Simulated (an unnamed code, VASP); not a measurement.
# SnO2: VASP beside the unnamed code, part 2 of 2

One calculation is typed for both programs; each brings its own data sets. How far apart do they land? The cell is taken from a series of runs on this material, whose earlier steps may have relaxed, scaled, displaced or heated it; both programs get it as it stands.

VASP 6.6.1 and the unnamed code.

So far: The structure; the unnamed code: zone-centre phonons, PBE.

## (3) VASP: zone-centre phonons, PBE

Level of this step: PBE; plane waves and PAW (Sn_d, O) (VASP).

The same cell, functional and mesh now go to VASP, with its own data sets.

Lines of VASP's logs that name or quote its potential files are left out.

Input file INCAR:

```
SYSTEM = SnO2
PREC = Accurate
ENCUT = 600
EDIFF = 1E-08
NELM = 120
ISMEAR = 0
SIGMA = 0.01
LREAL = .FALSE.
ALGO = Normal
GGA = PE
NBANDS = 19
LORBIT = 11
LWAVE = .FALSE.
LCHARG = .FALSE.
ISIF = 2
IBRION = 8
LASPH = .TRUE.
GGA_COMPAT = .FALSE.
EFERMI = MIDGAP
NELMDL = -8
KPAR = 2
```

Input file POSCAR:

```
SnO2
1.0
    3.3886408618      0.0000000000      0.0000000000
   -1.6943204309      2.9346490706      0.0000000000
    0.0000000000      0.0000000000     28.3080000000
Sn O
1 2
Direct
    0.0000000000      0.0000000000      0.3532570298
    0.3333333333      0.6666666667      0.3864980569
    0.6666666667      0.3333333333      0.3200160027
```

Input file KPOINTS:

```
Automatic mesh
0
Gamma
9 9 1
0 0 0
```

The projector-augmented-wave data sets are Sn_d and O (PBE family, release 64).

Command:

```
$ mpirun -np 2 vasp_std
```

Numbers of over 12 decimals in the logs are rounded to 6 here.

The program printed:

```text
[banner, memory and clock lines left out]
running    2 mpi-ranks, on    1 nodes
 distrk:  each k-point on    1 cores,    2 groups
 distr:  one band on    1 cores,    1 groups

 POSCAR found type information on POSCAR SnO
 POSCAR found :  2 types and       3 ions
 LDA part: xc-table for (Slater+PW92), standard interpolation
 POSCAR, INCAR and KPOINTS ok, starting setup
 FFT: planning ... GRIDC
 FFT: planning ... GRID_SOFT
 FFT: planning ... GRID
 WAVECAR not read
 entering main loop
       N       E                     dE             d eps       ncg     rms          rms(c)
DAV:   1     0.235252460512E+03    0.23525E+03   -0.11960E+04   544   0.119E+03
DAV:   2     0.160109990639E+02   -0.21924E+03   -0.21152E+03   658   0.267E+02
DAV:   3    -0.200954355075E+02   -0.36106E+02   -0.35988E+02   562   0.129E+02
DAV:   4    -0.211206978832E+02   -0.10253E+01   -0.10245E+01   652   0.253E+01
DAV:   5    -0.211317285210E+02   -0.11031E-01   -0.11029E-01   579   0.287E+00
DAV:   6    -0.211321729901E+02   -0.44447E-03   -0.44446E-03   678   0.526E-01
DAV:   7    -0.211321782718E+02   -0.52817E-05   -0.52815E-05   628   0.516E-02
DAV:   8    -0.211321783716E+02   -0.99850E-07   -0.99824E-07   662   0.712E-03    0.106E+01
DAV:   9    -0.180403383738E+02    0.30918E+01   -0.15602E+01   729   0.629E+01    0.436E+00
DAV:  10    -0.180254170952E+02    0.14921E-01   -0.87091E-01   477   0.707E+00    0.227E+00
DAV:  12    -0.179964694007E+02    0.36000E-02   -0.21023E-02   722   0.191E+00    0.118E-01
DAV:  13    -0.179971655730E+02   -0.69617E-03   -0.24750E-03   563   0.520E-01    0.488E-02
DAV:  14    -0.179972044214E+02   -0.38848E-04   -0.33433E-04   653   0.177E-01    0.189E-02
DAV:  15    -0.179972918414E+02   -0.87420E-04   -0.20273E-05   556   0.351E-02    0.120E-02
[...]
DAV:  21    -0.179976219087E+02   -0.11066E-04   -0.62066E-07   592   0.389E-03    0.555E-04
DAV:  22    -0.179976235584E+02   -0.16497E-05   -0.14323E-08   565   0.163E-03    0.386E-04
DAV:  23    -0.179976251594E+02   -0.16010E-05   -0.17459E-08   458   0.673E-04    0.807E-05
DAV:  24    -0.179976257754E+02   -0.61599E-06   -0.55633E-09   485   0.399E-04    0.172E-04
DAV:  25    -0.179976260559E+02   -0.28057E-06   -0.41604E-09   464   0.446E-04    0.174E-05
DAV:  26    -0.179976260677E+02   -0.11787E-07    0.17787E-11   524   0.110E-04    0.128E-05
DAV:  27    -0.179976260809E+02   -0.13172E-07    0.71439E-11   416   0.588E-05    0.655E-06
DAV:  28    -0.179976260878E+02   -0.69472E-08    0.95373E-11   442   0.603E-05
   1 F= -.17997626E+02 E0= -.17997626E+02  d E =0.000000E+00
 Linear response reoptimize wavefunctions to high precision
DAV:   1    -0.179976260897E+02   -0.18281E-08    0.10140E-10   497   0.414E-05
DAV:   2    -0.179976260896E+02    0.40018E-10    0.95932E-11   388   0.128E-05
 Linear response DOF=           4
 Linear response progress:
  Degree of freedom:   1/  4
       N       E                     dE             d eps       ncg     rms          rms(c)
RMM:   1    -0.202653364277E+00   -0.20265E+00    0.15797E+00  1215   0.166E+01
RMM:   2    -0.208584216738E+00   -0.59309E-02   -0.18716E-02  1747   0.109E+00    0.101E-01
RMM:   3    -0.208191732023E+00    0.39248E-03   -0.15742E-03  1793   0.267E-01    0.571E-02
RMM:   4    -0.207651615108E+00    0.54012E-03   -0.16923E-04  1823   0.964E-02    0.280E-02
RMM:   5    -0.207454824918E+00    0.19679E-03   -0.36064E-05  1891   0.434E-02    0.731E-03
RMM:   6    -0.207436153652E+00    0.18671E-04   -0.51785E-06  2042   0.167E-02    0.178E-03
RMM:   7    -0.207449304959E+00   -0.13151E-04   -0.10819E-06  2072   0.584E-03    0.353E-04
RMM:   8    -0.207451529405E+00   -0.22244E-05   -0.10814E-07  2045   0.225E-03    0.124E-04
RMM:   9    -0.207452342284E+00   -0.81288E-06   -0.15620E-07  2109   0.100E-03    0.819E-05
RMM:  10    -0.207452884399E+00   -0.54212E-06    0.78260E-08  2060   0.498E-04    0.109E-05
RMM:  11    -0.207452909501E+00   -0.25101E-07    0.23323E-07  2146   0.267E-04    0.118E-05
RMM:  12    -0.207452975799E+00   -0.66298E-07    0.88169E-08  2119   0.163E-04    0.540E-06
RMM:  13    -0.207453024031E+00   -0.48232E-07    0.71454E-08  2034   0.109E-04    0.241E-06
RMM:  14    -0.207453034592E+00   -0.10561E-07    0.33669E-08  2052   0.778E-05    0.780E-07
RMM:  15    -0.207453043288E+00   -0.86959E-08    0.34658E-08  1916   0.582E-05    0.576E-07
 first order change of Fermi-energy   0.99015E-04
 force on displaced ion       1 direction 1 :  -9.815   0.000   0.000
 Linear response progress:
  Degree of freedom:   2/  4
       N       E                     dE             d eps       ncg     rms          rms(c)
RMM:   1    -0.238914418426E+00   -0.23891E+00    0.17889E+00   599   0.179E+01
RMM:   2    -0.244204953794E+00   -0.52905E-02   -0.21839E-02   843   0.113E+00    0.139E-01
RMM:   3    -0.242591497294E+00    0.16135E-02   -0.21966E-03   932   0.327E-01    0.927E-02
RMM:   4    -0.241180279667E+00    0.14112E-02   -0.92351E-04   921   0.202E-01    0.384E-02
RMM:   5    -0.240846371421E+00    0.33391E-03   -0.12924E-04   942   0.691E-02    0.223E-02
RMM:   6    -0.240762122339E+00    0.84249E-04   -0.52013E-05   935   0.407E-02    0.840E-03
RMM:   7    -0.240823154223E+00   -0.61032E-04   -0.57727E-06   922   0.141E-02    0.240E-03
RMM:   8    -0.240846650902E+00   -0.23497E-04   -0.91897E-06   895   0.113E-02    0.154E-03
RMM:   9    -0.240842959447E+00    0.36915E-05   -0.37623E-06   960   0.633E-03    0.813E-04
RMM:  10    -0.240851805176E+00   -0.88457E-05   -0.10187E-06   901   0.313E-03    0.377E-04
RMM:  11    -0.240850642674E+00    0.11625E-05   -0.47626E-07   930   0.187E-03    0.237E-04
RMM:  12    -0.240850318100E+00    0.32457E-06    0.86013E-08   953   0.101E-03    0.991E-05
RMM:  13    -0.240850562896E+00   -0.24480E-06   -0.50686E-09   937   0.581E-04    0.790E-05
RMM:  14    -0.240850867390E+00   -0.30449E-06    0.10873E-07   946   0.359E-04    0.410E-05
RMM:  15    -0.240850850980E+00    0.16409E-07    0.87686E-08   965   0.159E-04    0.195E-05
RMM:  16    -0.240850807021E+00    0.43959E-07    0.12576E-07   911   0.152E-04    0.203E-05
RMM:  17    -0.240850843940E+00   -0.36919E-07   -0.10569E-07   942   0.476E-05    0.718E-06
RMM:  18    -0.240850840293E+00    0.36469E-08    0.23297E-08   903   0.734E-05    0.631E-06
 first order change of Fermi-energy  -0.14649E-03
 force on displaced ion       1 direction 3 :  -0.000   0.000 -19.241
 Linear response progress:
  Degree of freedom:   3/  4
       N       E                     dE             d eps       ncg     rms          rms(c)
RMM:   1    -0.370256926571E+00   -0.37026E+00    0.25077E-01  3338   0.387E+00
RMM:   2    -0.356281194704E+00    0.13976E-01   -0.11170E-02  2659   0.111E+00    0.150E-01
RMM:   3    -0.358092174969E+00   -0.18110E-02   -0.15103E-03  2817   0.301E-01    0.824E-02
RMM:   4    -0.359583407704E+00   -0.14912E-02   -0.52807E-04  2699   0.172E-01    0.169E-02
RMM:   5    -0.359528878268E+00    0.54529E-04   -0.41361E-05  3054   0.457E-02    0.782E-03
RMM:   6    -0.359434367600E+00    0.94511E-04   -0.88239E-06  3129   0.194E-02    0.184E-03
RMM:   7    -0.359456098924E+00   -0.21731E-04   -0.27356E-07  3178   0.625E-03    0.903E-04
RMM:   8    -0.359452577251E+00    0.35217E-05   -0.33138E-07  3230   0.261E-03    0.308E-04
RMM:   9    -0.359451624602E+00    0.95265E-06    0.36888E-08  3301   0.957E-04    0.141E-04
RMM:  10    -0.359453375917E+00   -0.17513E-05   -0.11441E-07  3175   0.401E-04    0.227E-05
RMM:  11    -0.359453350674E+00    0.25243E-07    0.94765E-08  3431   0.151E-04    0.741E-06
RMM:  12    -0.359453396995E+00   -0.46321E-07   -0.56281E-08  3379   0.553E-05    0.457E-06
RMM:  13    -0.359453392358E+00    0.46371E-08   -0.87559E-09  3329   0.268E-05    0.120E-06
 first order change of Fermi-energy  -0.10725E-03
 force on displaced ion       2 direction 1 :  -7.683  -0.001   0.000
 Linear response progress:
  Degree of freedom:   4/  4
       N       E                     dE             d eps       ncg     rms          rms(c)
RMM:   1    -0.405905500012E+00   -0.40591E+00    0.19266E-01   944   0.385E+00
RMM:   2    -0.393190329559E+00    0.12715E-01   -0.13061E-02   805   0.969E-01    0.177E-01
RMM:   3    -0.394142713281E+00   -0.95238E-03   -0.19807E-03   874   0.311E-01    0.796E-02
RMM:   4    -0.394788627363E+00   -0.64591E-03   -0.30676E-04   871   0.126E-01    0.406E-02
RMM:   5    -0.395216366220E+00   -0.42774E-03   -0.16993E-04   910   0.830E-02    0.133E-02
RMM:   6    -0.395226100587E+00   -0.97344E-05   -0.10168E-05   916   0.225E-02    0.673E-03
RMM:   7    -0.395095611332E+00    0.13049E-03   -0.33709E-06   841   0.132E-02    0.196E-03
RMM:   8    -0.395085491620E+00    0.10120E-04   -0.10703E-06   928   0.536E-03    0.160E-03
RMM:   9    -0.395060783742E+00    0.24708E-04   -0.16770E-06   870   0.489E-03    0.620E-04
RMM:  10    -0.395044599195E+00    0.16185E-04   -0.71129E-07   940   0.281E-03    0.499E-04
RMM:  11    -0.395032465740E+00    0.12133E-04   -0.70240E-07   884   0.223E-03    0.194E-04
RMM:  12    -0.395031183276E+00    0.12825E-05   -0.17089E-07   972   0.877E-04    0.147E-04
RMM:  13    -0.395028669928E+00    0.25133E-05   -0.49636E-07   908   0.846E-04    0.537E-05
RMM:  14    -0.395027854455E+00    0.81547E-06    0.37774E-08   918   0.266E-04    0.378E-05
RMM:  15    -0.395027394732E+00    0.45972E-06    0.20004E-09   958   0.259E-04    0.198E-05
RMM:  16    -0.395027158625E+00    0.23611E-06    0.48616E-09   961   0.112E-04    0.128E-05
RMM:  17    -0.395027063554E+00    0.95071E-07    0.31186E-08   885   0.100E-04    0.534E-06
RMM:  18    -0.395027000791E+00    0.62763E-07   -0.27482E-09   912   0.602E-05    0.499E-06
RMM:  19    -0.395027009254E+00   -0.84631E-08    0.94345E-10   945   0.359E-05    0.235E-06
 first order change of Fermi-energy  -0.14794E+01
 force on displaced ion       2 direction 3 :  -0.000   0.000 -10.207
 Linear response finished
```

From OUTCAR (step 3):

```text
ion  position               nearest neighbor table
   1  0.000  0.000  0.353-   3 2.17   2 2.17   3 2.17   2 2.17   3 2.17   2 2.17
   2  0.333  0.667  0.386-   1 2.17   1 2.17   1 2.17
   3  0.667  0.333  0.320-   1 2.17   1 2.17   1 2.17

  LATTYP: Found a hexagonal cell.
 ALAT       =     3.3886408618
 C/A-ratio  =     8.3537917279

 Subroutine GETGRP returns: Found 12 space group operations
 (whereof  6 operations were pure point group operations)

The static configuration has the point symmetry C_3v.
 The point group associated with its full space group is D_3d.

 Found     12 irreducible k-points:

   k-points           NKPTS =     12   k-points in BZ     NKDIM =     12   number of bands    NBANDS=     19

   dimension x,y,z NGX =    28 NGY =   28 NGZ =  240
   dimension x,y,z NGXF=    56 NGYF=   56 NGZF=  480

   ENCUT  =  600.0 eV  44.10 Ry    6.64 a.u.   6.77  6.77 56.54*2*pi/ulx,y,z

   NELECT =      26.0000    total number of electrons

 k-points in reciprocal lattice and weights: Automatic mesh
   0.00000000  0.00000000  0.00000000       0.012
   0.11111111  0.00000000  0.00000000       0.074
   0.22222222  0.00000000  0.00000000       0.074
   0.33333333  0.00000000  0.00000000       0.074
   0.44444444  0.00000000  0.00000000       0.074
   0.11111111  0.11111111  0.00000000       0.074
   0.22222222  0.11111111  0.00000000       0.148
   0.33333333  0.11111111  0.00000000       0.148
   0.44444444  0.11111111  0.00000000       0.074
   0.22222222  0.22222222  0.00000000       0.074
   0.33333333  0.22222222  0.00000000       0.148
   0.33333333  0.33333333  0.00000000       0.025

 average (electrostatic) potential at core
       1-111.5504       2 -79.5522       3 -79.5522

  Total       -3.9471863     -3.9471863     -0.0078827     -0.0000000      0.0000000      0.0000000
  in kB      -22.4650454    -22.4650454     -0.0448636     -0.0000000      0.0000000      0.0000000
  external PRESSURE =     -14.9916515 kB  Pullay stress =       0.0000000 kB

  energy-cutoff  :      600.00
  volume of cell :      281.51
      direct lattice vectors                 reciprocal lattice vectors
     3.388640862  0.000000000  0.000000000     0.295103565  0.170378123  0.000000000
    -1.694320431  2.934649071  0.000000000     0.000000000  0.340756246  0.000000000
     0.000000000  0.000000000 28.308000000     0.000000000  0.000000000  0.035325703

 POSITION                                       TOTAL-FORCE (eV/Angst)
 -----------------------------------------------------------------------------------
      0.00000      0.00000     10.00000        -0.000000     -0.000000      0.000000
     -0.00000      1.95643     10.94099         0.000000      0.000000      0.039288
      1.69432      0.97822      9.05901        -0.000000     -0.000000     -0.039288
 -----------------------------------------------------------------------------------
    total drift:                                0.000000      0.000000     -0.000007

 Eigenvectors and eigenvalues of the dynamical matrix
 ----------------------------------------------------

   1 f  =   13.652974 THz    85.784165 2PiTHz  455.414190 cm-1    56.464138 meV
             X         Y         Z           dx          dy          dz
      0.000000  0.000000 10.000000     0.000000    0.000000   -0.460988
     -0.000000  1.956433 10.940987     0.000000    0.000000    0.627491
      1.694320  0.978216  9.059013    -0.000000   -0.000000    0.627491

   2 f  =   12.845941 THz    80.713430 2PiTHz  428.494480 cm-1    53.126521 meV
             X         Y         Z           dx          dy          dz
      0.000000  0.000000 10.000000     0.000000    0.000000    0.000000
     -0.000000  1.956433 10.940987     0.000000    0.000000    0.707107
      1.694320  0.978216  9.059013    -0.000000   -0.000000   -0.707107

   3 f  =   12.614459 THz    79.258981 2PiTHz  420.773049 cm-1    52.169186 meV
             X         Y         Z           dx          dy          dz
      0.000000  0.000000 10.000000    -0.000000    0.000000   -0.000000
     -0.000000  1.956433 10.940987     0.707107   -0.000015   -0.000000
      1.694320  0.978216  9.059013    -0.707107    0.000015    0.000000

   4 f  =   12.614459 THz    79.258981 2PiTHz  420.773049 cm-1    52.169186 meV
             X         Y         Z           dx          dy          dz
      0.000000  0.000000 10.000000     0.000000   -0.000000   -0.000000
     -0.000000  1.956433 10.940987     0.000015    0.707107   -0.000000
      1.694320  0.978216  9.059013    -0.000015   -0.707107   -0.000000

   5 f  =    9.786862 THz    61.492667 2PiTHz  326.454574 cm-1    40.475190 meV
             X         Y         Z           dx          dy          dz
      0.000000  0.000000 10.000000    -0.459306    0.000003    0.000000
     -0.000000  1.956433 10.940987     0.628108   -0.000004    0.000000
      1.694320  0.978216  9.059013     0.628108   -0.000004   -0.000000

   6 f  =    9.786862 THz    61.492667 2PiTHz  326.454574 cm-1    40.475190 meV
             X         Y         Z           dx          dy          dz
      0.000000  0.000000 10.000000     0.000003    0.459306   -0.000000
     -0.000000  1.956433 10.940987    -0.000004   -0.628108   -0.000000
      1.694320  0.978216  9.059013    -0.000004   -0.628108   -0.000000

   7 f/i=    0.003028 THz     0.019027 2PiTHz    0.101010 cm-1     0.012524 meV
             X         Y         Z           dx          dy          dz
      0.000000  0.000000 10.000000    -0.000000    0.000000    0.887406
     -0.000000  1.956433 10.940987    -0.000000    0.000000    0.325968
      1.694320  0.978216  9.059013    -0.000000    0.000000    0.325968

   8 f/i=    0.016372 THz     0.102867 2PiTHz    0.546106 cm-1     0.067708 meV
             X         Y         Z           dx          dy          dz
      0.000000  0.000000 10.000000     0.062784    0.886057   -0.000000
     -0.000000  1.956433 10.940987     0.022955    0.323966   -0.000000
      1.694320  0.978216  9.059013     0.022955    0.323966   -0.000000

   9 f/i=    0.016372 THz     0.102867 2PiTHz    0.546106 cm-1     0.067708 meV
             X         Y         Z           dx          dy          dz
      0.000000  0.000000 10.000000    -0.886057    0.062784   -0.000000
     -0.000000  1.956433 10.940987    -0.323966    0.022955   -0.000000
      1.694320  0.978216  9.059013    -0.323966    0.022955   -0.000000

 ELASTIC MODULI CONTR FROM IONIC RELAXATION (kBar)
 Direction    XX          YY          ZZ          XY          YZ          ZX
 --------------------------------------------------------------------------------
 XX         -72.5521    -58.7320    -84.3820      0.0000    -27.3952      0.0000
 YY         -58.7320    -72.5521    -84.3820      0.0000     27.3952      0.0000
 ZZ         -84.3820    -84.3820   -108.4721      0.0000     -0.0000      0.0000
 XY           0.0000      0.0000      0.0000     -6.9101      0.0000    -26.2648
 YZ         -27.3952     27.3952     -0.0000      0.0000   -108.6090      0.0000
 ZX           0.0000      0.0000      0.0000    -26.2648      0.0000    -99.8309
 --------------------------------------------------------------------------------
```

## (4) Differences

Known differences besides the potentials themselves: fixed occupations in the unnamed code, narrow Gaussian smearing in VASP; the unnamed code cuts the interaction across the vacuum, VASP repeats the sheet without a dipole correction; the cutoff is 420 eV in the unnamed code and 600 eV in VASP. Total energies have different zeros and are not compared.

Compared:

```
                  quantity  unnamed  VASP  difference
optical mode 1 to 2 (cm⁻¹)   320.0  326.5     -1.98 %
optical mode 3 to 4 (cm⁻¹)   416.6  420.8     -0.99 %
     optical mode 5 (cm⁻¹)   428.7  428.5     +0.06 %
     optical mode 6 (cm⁻¹)   458.0  455.4     +0.57 %
```

Modes are paired by rising frequency, not by their patterns, so a pair may set unlike modes beside each other; they are those without the splitting of longitudinal modes. Where the cell holds vacuum, a pressure given here is an average over it and none of the material.

## (5) What came out

* r.m.s. difference of the optical zone-centre modes, each program's sorted by frequency (zone-centre phonons, PBE): 4.6 cm⁻¹
* difference in optical mode 1 to 2 (zone-centre phonons, PBE): -2.0 %

The r.m.s. difference of the optical zone-centre modes, each program's sorted by frequency is 4.6 cm⁻¹ (zone-centre phonons, PBE). Among the rows given in per cent, the largest difference of the zone-centre phonons, PBE pair is in optical mode 1 to 2, -2.0 %. Such differences can come from data sets, numerical settings and the points named under the comparisons, not from the functional's error against experiment.

[Lines on the potential files, build, host, timing and source positions are cut from VASP's logs without a mark.]

[Logs are printed without paths, hosts, clocks, repeated set-up lines and the standing remarks that a program may print on its own settings, such as how far it seeks lower states.]

[Hosts, paths, dates, database ids (printed as entryN), source tags and the programs' standing remarks are cut or masked in the printed files.]

[VASP runs that did not converge can be left out without a line of their own.]
